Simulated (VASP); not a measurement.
Given:

```
MnTlF3
1.0
    2.99529    -2.99510     0.00000
    2.99529     2.99510     0.00000
   -0.00186     0.00000     4.23369
Mn Tl F
1 1 3
Direct
  0.49777   0.49777   0.48809
  0.99552   0.99552   0.99068
  0.99808   0.49752   0.48642
  0.49752   0.99808   0.48642
  0.50078   0.50078   0.98767
```

Computed with PBEsol GGA, VASP's PBE PAW potentials (set 64) (plane waves; VASP). Run with 400 eV cut-off, 4×4×4 Γ-centred mesh, Fermi-Dirac smearing of 0.010 eV, potentials Mn_pv Tl_d F.

At this cut-off the stress carries a Pulay error, which pulls relaxed volumes low. Energy and stress use the plane-wave basis of the starting cell. The run has a spin-polarised start. With one Mn per cell the order is ferromagnetic. Other spin orders were not tried in this run.

Question: The ions, cell shape and volume are relaxed. Give the cell that the relaxation ends in.

Answer: 
```
MnTlF3
1.0
    2.92731    -2.92736     0.00094
    2.92731     2.92736     0.00094
   -0.00049     0.00000     4.13896
Mn Tl F
1 1 3
Direct
  0.49739   0.49739   0.48849
  0.99793   0.99793   0.98780
  0.99744   0.49782   0.48739
  0.49782   0.99744   0.48739
  0.49909   0.49909   0.98822
```
Space group Pm-3m (221), at a tolerance of 0.03 Å. The cell ends with 5.00 μB, on the sites 4.54 0.00 0.07 0.07 0.07 μB.

Question: How do energy and volume change from the first to the last step?

Answer: The energy (σ→0) changes by -27.3 meV/atom and the volume by -6.6 %, in 10 ionic steps. Part of this shrinkage comes from the Pulay error at 400 eV, so the final cell isn't PBEsol's converged one.

The structure comes from a computed database's MnTlF3 entry; how it stands against other phases isn't given here. This run relaxes it. Symmetry was kept, so distortions that lower it aren't found. The run is one of a series of settings (EDIFFG = -0.01, IBRION = 2, ISIF = 3, NSW = 50 against the base run), some of them coarse on purpose.
